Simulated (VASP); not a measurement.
# Sn2H3Br (P-3m1) in VASP: notebook

The runs below take Sn2H3Br through relaxation of cell and atoms, with PBE.

Everything below comes from runs of VASP 6.6.1. Logs are shortened: lines on timing, memory, paths and dates and some standing lists are left out, and cuts for length are marked.

**1. The structure**

The structure is trigonal, space group P-3m1 (No. 164). The conventional cell has a = 5.027 Å, b = 5.027 Å, c = 6.131 Å, α = 90.00°, β = 90.00°, γ = 120.00°. Sn (site symmetry 3m) is surrounded by 3 H at 2.02 Å. H (site symmetry 2/m) is surrounded by 2 Sn at 2.02 Å. Br (site symmetry -3m) has 6 Sn at 3.34 Å as nearest neighbours.

The cell was built by a generator and needn't be a form met in nature.

**2. Relaxation of cell and atoms, PBE**

The input, INCAR:

```
SYSTEM = Sn2H3Br
ALGO = Fast ; EDIFF = 1E-4
EDIFFG = -0.08 ; ENCUT = 520
GGA = PE ; IBRION = 2
ISIF = 3 ; ISMEAR = 0
KPAR = 2 ; LASPH = .True.
LCHARG = .False. ; LREAL = .False.
LWAVE = .False. ; NELM = 60
NSW = 24 ; PREC = Normal
SIGMA = 0.15
```

The input, KPOINTS:

```
k-points
0
Gamma
  3 3 3
  0 0 0
```

The input, POSCAR:

```
Sn2H3Br
1.0
    5.0266636600      0.0000000000      0.0000000000
   -2.5133318300      4.3532184300      0.0000000000
    0.0000000000      0.0000000000      6.1308567100
Sn H Br
2 3 1
Direct
    0.6666666700      0.3333333300      0.7700452800
    0.3333333300      0.6666666700      0.2299547200
    0.5000000000      0.0000000000      0.0000000000
    0.5000000000      0.5000000000      0.0000000000
    0.0000000000      0.5000000000      0.0000000000
    0.0000000000      0.0000000000      0.5000000000
```

Potentials or basis: VASP PAW PBE potentials, release 64 (Sn_d, H, Br).

On the command line:

```sh
$ cat potpaw_PBE.64/Sn_d/POTCAR potpaw_PBE.64/H/POTCAR potpaw_PBE.64/Br/POTCAR > POTCAR
$ mpirun -np 2 vasp_std > vasp.out
```

OUTCAR:

```text
SYSTEM = Sn2H3Br
   EDIFF = 1E-4
   EDIFFG = -0.08
   ENCUT = 520
   GGA = PE
   IBRION = 2
   ISIF = 3
   ISMEAR = 0
   LASPH = .True.
   LREAL = .False.
   NELM = 60
   NSW = 24
   PREC = Normal

 ion  position               nearest neighbor table
   1  0.667  0.333  0.770-   5 2.02   3 2.02   4 2.02
   2  0.333  0.667  0.230-   5 2.02   3 2.02   4 2.02
   3  0.500  0.000  0.000-   1 2.02   2 2.02
   4  0.500  0.500  0.000-   1 2.02   2 2.02
   5  0.000  0.500  0.000-   1 2.02   2 2.02
   6  0.000  0.000  0.500-

  LATTYP: Found a hexagonal cell.
 ALAT       =     5.0266636600
 C/A-ratio  =     1.2196671838

  Lattice vectors:

 A1 = (   5.0266636600,   0.0000000000,   0.0000000000)
 A2 = (  -2.5133318300,   4.3532184300,   0.0000000000)
 A3 = (   0.0000000000,   0.0000000000,   6.1308567100)

Analysis of symmetry for initial positions (statically):
=====================================================================
 Subroutine PRICEL returns:
 Original cell was already a primitive cell.

 Routine SETGRP: Setting up the symmetry group for a
 hexagonal supercell.

 Subroutine GETGRP returns: Found 12 space group operations
 (whereof 12 operations were pure point group operations)
 out of a pool of 24 trial point group operations.

The static configuration has the point symmetry D_3d.

Analysis of symmetry for dynamics (positions and initial velocities):
=====================================================================
 Subroutine PRICEL returns:
 Original cell was already a primitive cell.

 Routine SETGRP: Setting up the symmetry group for a
 hexagonal supercell.

 Subroutine GETGRP returns: Found 12 space group operations
 (whereof 12 operations were pure point group operations)
 out of a pool of 24 trial point group operations.

The dynamic configuration has the point symmetry D_3d.

 Subroutine INISYM returns: Found 12 space group operations
 (whereof 12 operations are pure point group operations),
 and found     1 'primitive' translations

----------------------------------------------------------------------------------------

                                     Primitive cell

  volume of cell :     134.1564

  direct lattice vectors                    reciprocal lattice vectors
     5.026663660  0.000000000  0.000000000     0.198939111  0.114857549  0.000000000
    -2.513331830  4.353218430  0.000000000     0.000000000  0.229715098  0.000000000
     0.000000000  0.000000000  6.130856710     0.000000000  0.000000000  0.163109341

  length of vectors
     5.026663660  5.026663664  6.130856710     0.229715099  0.229715098  0.163109341

  position of ions in fractional coordinates (direct lattice)
     0.666666670  0.333333330  0.770045280
     0.333333330  0.666666670  0.229954720
     0.500000000  0.000000000  0.000000000
     0.500000000  0.500000000  0.000000000
     1.000000000  0.500000000  0.000000000
     0.000000000  0.000000000  0.500000000

  ion indices of the primitive-cell ions
   primitive index   ion index
                 1           1
                 2           2
                 3           3
                 4           4
                 5           5
                 6           6

----------------------------------------------------------------------------------------

 KPOINTS: k-points

Automatic generation of k-mesh.
 Grid dimensions read from file:
 generate k-points for:    3    3    3

 Generating k-lattice:

  Cartesian coordinates                     Fractional coordinates (reciprocal lattice)
     0.066313037  0.038285850  0.000000000     0.333333333 -0.000000000  0.000000000
     0.000000000  0.076571699  0.000000000     0.000000000  0.333333333  0.000000000
     0.000000000  0.000000000  0.054369780     0.000000000  0.000000000  0.333333333

  Length of vectors
     0.076571700  0.076571699  0.054369780

  Shift w.r.t. Gamma in fractional coordinates (k-lattice)
     0.000000000  0.000000000  0.000000000

 Subroutine IBZKPT returns following result:
 ===========================================

 Found      7 irreducible k-points:

 Following reciprocal coordinates:
            Coordinates               Weight
  0.000000  0.000000  0.000000      1.000000
  0.333333  0.000000  0.000000      6.000000
  0.333333  0.333333  0.000000      2.000000
  0.000000  0.000000  0.333333      2.000000
  0.333333  0.000000  0.333333      6.000000
  0.000000  0.333333  0.333333      6.000000
  0.333333  0.333333  0.333333      4.000000
   k-points           NKPTS =      7   k-points in BZ     NKDIM =      7   number of bands    NBANDS=     23
   number of dos      NEDOS =    301   number of ions     NIONS =      6
   total plane-waves  NPLWV =  28224
   dimension x,y,z NGX =    28 NGY =   28 NGZ =   36
   dimension x,y,z NGXF=    56 NGYF=   56 NGZF=   72
   ions per type =               2   3   1
   NGX,Y,Z   is equivalent  to a cutoff of   9.26,  9.26,  9.76 a.u.
   NGXF,Y,Z  is equivalent  to a cutoff of  18.52, 18.52, 19.52 a.u.
 SYSTEM =  Sn2H3Br
   PREC   = normal    normal or accurate (medium, high low for compatibility)
   ISTART =      0    job   : 0-new  1-cont  2-samecut
   ICHARG =      2    charge: 1-file 2-atom 10-const
   ISPIN  =      1    spin polarized calculation?
   LNONCOLLINEAR =      F non collinear calculations
   LSORBIT =      F    spin-orbit coupling
   LASPH  =      T    aspherical Exc in radial PAW
   ENCUT  =  520.0 eV  38.22 Ry    6.18 a.u.   9.35  9.35 11.40*2*pi/ulx,y,z
   NELM   =     60;   NELMIN=  2; NELMDL= -5     # of ELM steps
   EDIFF  = 0.1E-03   stopping-criterion for ELM
   LREAL  =      F    real-space projection
   EDIFFG = -.8E-01   stopping-criterion for IOM
   NSW    =     24    number of steps for IOM
   IBRION =      2    ionic relax: 0-MD 1-quasi-New 2-CG
   NFREE  =      1    steps in history (QN), initial steepest desc. (CG)
   ISIF   =      3    stress and relaxation
   ISYM   =      2    0-nonsym 1-usesym 2-fastsym
   POTIM  = 0.5000    time-step for ionic-motion
   TEBEG  =    0.0;   TEEND  =   0.0 temperature during run
   PSTRESS=    0.0 pullay stress
   NELECT =      38.0000    total number of electrons
   NUPDOWN=      -1.0000    fix difference up-down
   EMIN   =  10.00;   EMAX   =-10.00  energy-range for DOS
   EFERMI =   0.00;   METHOD = LEGACY
   ISMEAR =     0;   SIGMA  =   0.15  broadening in eV -4-tet -1-fermi 0-gaus
   EFERMI_NEDOS =   21; number of points for ismear=-14 and -15
   IALGO  =     68    algorithm
   IMIX   =      4    mixing-type and parameters
     AMIX     =   0.40;   BMIX     =  1.00
     AMIX_MAG =   1.60;   BMIX_MAG =  1.00
  volume/ion in A,a.u.               =      22.36       150.89
  Fermi-wavevector in a.u.,A,eV,Ry     =   1.075141  2.031722 15.727366  1.155929
  Thomas-Fermi vector in A             =   2.210989
   LORBIT       =      0    0 simple, 1 ext, 2 COOP (PROOUT), +10 PAW based schemes
   GGA     = PE    functional components
   LHFCALC =     F    Hartree Fock is set to
   AEXX    =    0.0000 exact exchange contribution
   IVDW    =     0    specifies the selected vdW correction
   LEPSILON=     F    determine dielectric tensor
   LRPA    =     F    only Hartree local field effects (RPA)
 conjugate gradient relaxation of ions
 non-spin polarized calculation
 RMM-DIIS sequential band-by-band and
 Gauss-broadening in eV      SIGMA  =   0.15
  energy-cutoff  :      520.00
  volume of cell :      134.16
 maximum number of plane-waves:      3623
   NGX = 19   NGY = 19   NGZ = 23

--------------------------------------- Ionic step        1  -------------------------------------------

 number of electron      38.0000023 magnetization

 Free energy of the ion-electron system (eV)
  ---------------------------------------------------
  ext. energy  EPLUGINS =         0.00000000
  ---------------------------------------------------
  free energy    TOTEN  =       -19.22786199 eV

  energy without entropy =      -19.22786199  energy(sigma->0) =      -19.22786199

------------------------ aborting loop because EDIFF is reached ----------------------------------------

  FORCE on cell =-STRESS in cart. coord.  units (eV):
  Direction    XX          YY          ZZ          XY          YZ          ZX
  --------------------------------------------------------------------------------------
  -------------------------------------------------------------------------------------
  Total       -0.0894524     -0.0894524     -2.8434693      0.0000000     -0.0000000      0.0000000
  in kB       -1.0682943     -1.0682943    -33.9584360      0.0000000     -0.0000000      0.0000000
  external PRESSURE =     -12.0316749 kB  Pullay stress =       0.0000000 kB

 VOLUME and BASIS-vectors are now :
 -----------------------------------------------------------------------------
  energy-cutoff  :      520.00
  volume of cell :      134.16
      direct lattice vectors                 reciprocal lattice vectors
     5.026663660  0.000000000  0.000000000     0.198939111  0.114857549  0.000000000
    -2.513331830  4.353218430  0.000000000     0.000000000  0.229715098  0.000000000
     0.000000000  0.000000000  6.130856710     0.000000000  0.000000000  0.163109341

 POSITION                                       TOTAL-FORCE (eV/Angst)
 -----------------------------------------------------------------------------------
      2.51333      1.45107      4.72104         0.000000      0.000000      1.041511
     -0.00000      2.90215      1.40982        -0.000000     -0.000000     -1.041511
      2.51333      0.00000      0.00000        -0.000000      0.000000      0.000000
      1.25667      2.17661      0.00000        -0.000000      0.000000      0.000000
     -1.25667      2.17661      0.00000        -0.000000      0.000000      0.000000
      0.00000      0.00000      3.06543        -0.000000      0.000000      0.000000
 -----------------------------------------------------------------------------------
    total drift:                               -0.000000      0.000000     -0.000000
[... 110 lines left out ...]
 POSITION                                       TOTAL-FORCE (eV/Angst)
 -----------------------------------------------------------------------------------
      2.51111      1.44979      4.64849        -0.000000     -0.000000      0.054303
     -0.00000      2.89957      1.30972         0.000000      0.000000     -0.054303
      2.51111      0.00000      0.00000         0.000000      0.000000      0.000000
      1.25555      2.17468      0.00000         0.000000      0.000000      0.000000
     -1.25555      2.17468      0.00000         0.000000      0.000000      0.000000
      0.00000     -0.00000      2.97911         0.000000      0.000000      0.000000
 -----------------------------------------------------------------------------------
    total drift:                                0.000000      0.000000      0.000000

  FREE ENERGIE OF THE ION-ELECTRON SYSTEM (eV)
  ---------------------------------------------------
  free  energy   TOTEN  =       -19.3364497537 eV

  energy  without entropy=      -19.3364497537  energy(sigma->0) =      -19.33644975

--------------------------------------- Ionic step        5  -------------------------------------------

 number of electron      38.0000020 magnetization

 Free energy of the ion-electron system (eV)
  ---------------------------------------------------
  ext. energy  EPLUGINS =         0.00000000
  ---------------------------------------------------
  free energy    TOTEN  =       -19.34845432 eV

  energy without entropy =      -19.34845432  energy(sigma->0) =      -19.34845432

 E-fermi :   2.5854     XC(G=0):  -7.9793

 val. band max:        1.8484182294   @ k =   0.0000   0.3333   0.3333
 cond. band min:       3.7543006581   @ k =   0.3333   0.0000   0.0000
 fundamental gap:      1.9058824287
 Fermi energy:         2.5853853612

 k-point     1 :       0.0000    0.0000    0.0000
  band No.  band energies     occupation
      1     -18.8654      2.00000
      2     -18.8654      2.00000
      3     -18.8355      2.00000
      4     -18.8355      2.00000
      5     -18.8065      2.00000
      6     -18.8065      2.00000
[... 15 lines left out ...]
     22       5.0354      0.00000
     23       6.6477      0.00000

 k-point     2 :       0.3333    0.0000    0.0000
  band No.  band energies     occupation
      1     -18.8653      2.00000
      2     -18.8579      2.00000
      3     -18.8383      2.00000
      4     -18.8321      2.00000
      5     -18.8101      2.00000
      6     -18.8080      2.00000
[... 158 lines left out ...]
 VOLUME and BASIS-vectors are now :
 -----------------------------------------------------------------------------
  energy-cutoff  :      520.00
  volume of cell :      132.15
      direct lattice vectors                 reciprocal lattice vectors
     5.063059972  0.000000000  0.000000000     0.197509017  0.114031884  0.000000000
    -2.531529986  4.384738561  0.000000000     0.000000000  0.228063768  0.000000000
     0.000000000 -0.000000000  5.952505765     0.000000000 -0.000000000  0.167996477

 POSITION                                       TOTAL-FORCE (eV/Angst)
 -----------------------------------------------------------------------------------
      2.53153      1.46158      4.65131         0.000000     -0.000000     -0.031322
     -0.00000      2.92316      1.30120        -0.000000      0.000000      0.031322
      2.53153     -0.00000      5.95251         0.000000      0.000000      0.000000
      1.26576      2.19237      5.95251         0.000000      0.000000      0.000000
     -1.26576      2.19237      5.95251         0.000000      0.000000      0.000000
      0.00000     -0.00000      2.97625         0.000000      0.000000      0.000000
 -----------------------------------------------------------------------------------
    total drift:                               -0.000000      0.000000      0.000000

  FREE ENERGIE OF THE ION-ELECTRON SYSTEM (eV)
  ---------------------------------------------------
  free  energy   TOTEN  =       -19.3484543168 eV

  energy  without entropy=      -19.3484543168  energy(sigma->0) =      -19.34845432

 reached required accuracy - stopping structural energy minimisation
```

It took 19 s on 2 MPI ranks of Intel Xeon Platinum 8559C (Emerald Rapids), shared host; peak memory 0.18 GiB.

What came out:

| Item | Value |
| --- | --- |
| Free energy | -19.3485 eV |
| Relaxed volume | 22.02 Å³/atom |
| Relaxed cell | a = 5.063 Å, b = 5.063 Å, c = 5.953 Å, α = 90.00°, β = 90.00°, γ = 120.00° |
| Space group after relaxing (to 0.05 Å) | P-3m1 (No. 164) |
| Energy gained by relaxing | 20.1 meV/atom |
| Ionic steps | 5 |
| Pressure after relaxing | 0.2 GPa |
| Largest force after relaxing | 0.031 eV/Å |
| Band gap on the k mesh | 1.91 eV, indirect (least direct gap 1.96 eV) |

Forces in eV/Å, atoms in the order of the input:
```
Sn   0.000  0.000 -0.031
Sn   0.000  0.000  0.031
H    0.000  0.000  0.000
H    0.000  0.000  0.000
H    0.000  0.000  0.000
Br   0.000  0.000  0.000
```

Step by step:
```csv
step,energy change (eV),largest force (eV/Å),pressure (GPa),volume (Å³)
1,0.0000,1.0415,-1.20,134.16
2,-0.1037,0.1894,0.13,130.90
3,-0.1086,0.0256,0.80,130.06
4,-0.1086,0.0543,0.85,130.15
5,-0.1206,0.0313,0.16,132.15
```

Final structure:
```
Sn H Br
1.0
     5.06306    0.00000    0.00000
    -2.53153    4.38474    0.00000
     0.00000    0.00000    5.95251
Sn H Br
2 3 1
Direct
  0.66667 0.33333 0.78140
  0.33333 0.66667 0.21860
  0.50000 0.00000 0.00000
  0.50000 0.50000 0.00000
  0.00000 0.50000 0.00000
  0.00000 0.00000 0.50000
```

Caveat: the k mesh is coarse (spacing up to 0.48 Å⁻¹), so the values aren't converged; spin-orbit coupling is left out, which moves the levels of the heavy elements; an odd mesh through Γ misses points on the zone boundary, where band edges often lie; the relaxation stopped at a loose force limit of 0.08 eV/Å, so its end isn't a converged minimum.

**3. Relaxation of cell and atoms, PBE**

This run uses another cell than the first one, of 19.31 Å³/atom, 0.864 times its volume.

INCAR is that of step 2.

KPOINTS is that of step 2.

The input, POSCAR:

```
Sn2H3Br
1.0
    5.5948768500      0.0000000000      0.0000000000
   -2.7974384200      4.8453054800      0.0000000000
    0.0000000000      0.0000000000      4.2732948100
Sn H Br
2 3 1
Direct
    0.3333333300      0.6666666700      0.0000000000
    0.6666666700      0.3333333300      0.0000000000
    0.5000000000      0.0000000000      0.5000000000
    0.0000000000      0.5000000000      0.5000000000
    0.5000000000      0.5000000000      0.5000000000
    0.0000000000      0.0000000000      0.0000000000
```

Potentials or basis: VASP PAW PBE potentials, release 64 (Sn_d, H, Br).

On the command line:

```sh
$ cat potpaw_PBE.64/Sn_d/POTCAR potpaw_PBE.64/H/POTCAR potpaw_PBE.64/Br/POTCAR > POTCAR
$ mpirun -np 2 vasp_std > vasp.out
```

It took 31 s on 2 MPI ranks of Intel Xeon Platinum 8559C (Emerald Rapids), shared host; peak memory 0.16 GiB.

It converged, with:

```
Free energy                            : -17.9723 eV
Relaxed volume                         : 16.08 Å³/atom
Relaxed cell                           : a = 5.759 Å, b = 5.759 Å, c = 3.359 Å, α = 90.00°, β = 90.00°, γ = 120.00°
Space group after relaxing (to 0.05 Å) : P6/mmm (No. 191)
Energy gained by relaxing              : 231.6 meV/atom
Ionic steps                            : 9
Pressure after relaxing                : -0.2 GPa
Band gap on the k mesh                 : none (metal or under the smearing width)
```

Stress tensor (GPa, compression positive):
```
-0.16  0.00  0.00
 0.00 -0.16  0.00
 0.00  0.00 -0.33
```

Step by step:
| step | energy change (eV) | largest force (eV/Å) | pressure (GPa) | volume (Å³) |
| --- | --- | --- | --- | --- |
| 1 | 0.0000 | 0.0000 | -3.84 | 115.84 |
| 2 | -0.4905 | 0.0000 | -3.05 | 108.11 |
| 3 | -1.0877 | 0.0000 | 8.65 | 85.06 |
| 4 | -1.1206 | 0.0000 | -0.75 | 97.13 |
| 5 | -1.2969 | 0.0000 | 2.90 | 91.08 |
| 6 | -1.2991 | 0.0000 | 3.43 | 89.93 |
| 7 | -1.3414 | 0.0000 | 1.88 | 93.63 |
| 8 | -1.3584 | 0.0000 | 2.10 | 92.36 |
| 9 | -1.3896 | 0.0000 | -0.22 | 96.46 |

Final structure:
```yaml
crystal:
  lattice:
    - [5.75862, 0.00000, 0.00000]
    - [-2.87931, 4.98711, 0.00000]
    - [0.00000, 0.00000, 3.35885]
  atoms:
    - { symbol: Sn, position: [0.33333, 0.66667, 0.00000] }
    - { symbol: Sn, position: [0.66667, 0.33333, 0.00000] }
    - { symbol: H, position: [0.50000, 0.00000, 0.50000] }
    - { symbol: H, position: [0.00000, 0.50000, 0.50000] }
    - { symbol: H, position: [0.50000, 0.50000, 0.50000] }
    - { symbol: Br, position: [0.00000, 0.00000, 0.00000] }
```

Levels at points of the mesh, in eV from the Fermi level:
| k point | band 15 | band 16 | band 17 | band 18 | band 19 | band 20 | band 21 | band 22 | band 23 |
| --- | --- | --- | --- | --- | --- | --- | --- | --- | --- |
| (0.00, 0.00, 0.00) | -5.36 | -4.11 | -4.11 | -0.78 | 2.11 | 3.31 | 3.63 | 4.70 | 4.70 |

Caveat: the k mesh is coarse (spacing up to 0.49 Å⁻¹), so the values aren't converged; the volume moved by over 15 % at a fixed basis, so the end points are rough; the relaxation stopped at a loose force limit of 0.08 eV/Å, so its end isn't a converged minimum.
